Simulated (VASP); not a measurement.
A run of VASP 6.6.1 is set up as follows.

The input INCAR:

```
SYSTEM = CdCl2
PREC = Accurate
ENCUT = 520
EDIFF = 1E-7
ISMEAR = 0
SIGMA = 0.01
LREAL = .FALSE.
LASPH = .TRUE.
NELM = 80
ALGO = Normal
ISIF = 2
LWAVE = .FALSE.
LCHARG = .FALSE.
GGA = PE
IVDW = 2
LORBIT = 10
```

Contents of KPOINTS:

```
Automatic mesh
0
G
  1 1 1
  0 0 0
```

The input POSCAR:

```
CdCl2
1.0
   13.0000000000      0.0000000000      0.0000000000
    0.0000000000     12.0000000000      0.0000000000
    0.0000000000      0.0000000000     11.0000000000
Cl Cd
2 1
Direct
    0.6188038500      0.6143125000      0.5919909100
    0.3831961500      0.3891875000      0.4141909100
    0.5009807700      0.5017791700      0.5030818200
```

Potentials or basis: VASP PAW PBE potentials, release 64 (Cl, Cd).

Launch:

```sh
$ cat potpaw_PBE.64/Cl/POTCAR potpaw_PBE.64/Cd/POTCAR > POTCAR
$ mpirun -np 1 vasp_gam > vasp.out
```

Problem. Predict the Hirshfeld charges.

Solution. Cl -0.26; Cd +0.52 e.

Problem. What does it give for the dispersion energy per atom?

Solution. -0.003 eV.

Problem. Estimate the largest force.

Solution. 0.234 eV/Å.

Problem. Estimate the gap between the frontier levels.

Solution. 4.49 eV.

Forces on the atoms (eV/Å):
```
Cl   0.158  0.140  0.102
Cl  -0.158 -0.139 -0.102
Cd   0.000  0.000  0.000
```

Expect the measured gap to be larger: semilocal functionals such as PBE lack the derivative discontinuity.

The VASP run behind this (3 atoms in its input) took 84 s on one MPI rank of Intel Xeon 6975P-C (Granite Rapids). The host was shared with other jobs.
